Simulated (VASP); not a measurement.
HfS2 (1T layered) relaxed at rising pressure, in one space group throughout; other phases were not tried. The pressures are those reached. These are PBEsol GGA, VASP's PBE PAW potentials (set 64) (plane waves; VASP) values and carry that method's errors.

Without a dispersion term in the relaxation, distances and binding between the weakly bound layers, chains or molecules are unreliable, and so is what depends on them.

| P (GPa) | V (Å³/atom) | k-mesh |
|---|---|---|
| 0.05 | 21.963 | 7×7×4 |
| 4.99 | 19.443 | 7×7×4 |
| 9.97 | 18.231 | 10×10×6 |
| 29.99 | 15.523 | 11×11×6 |

A change of mesh leaves a small step in the series.

Q: Fit an equation of state and predict the volume at 45.14 GPa.

A: Least squares on the third-order Birch-Murnaghan form, P = (3B0/2)(y⁷ − y⁵)[1 + (3/4)(B′ − 4)(y² − 1)] with y = (V0/V)^(1/3), gives V0 = 21.948 Å³/atom, B0 = 29 GPa and B′ = 6.4, and so 14.444 Å³/atom. The run gave 14.233 Å³/atom, -1.5 % from the fit.

Pressures at which the relaxation failed are left out.

The compound is HfS2 in the 1T layered structure.
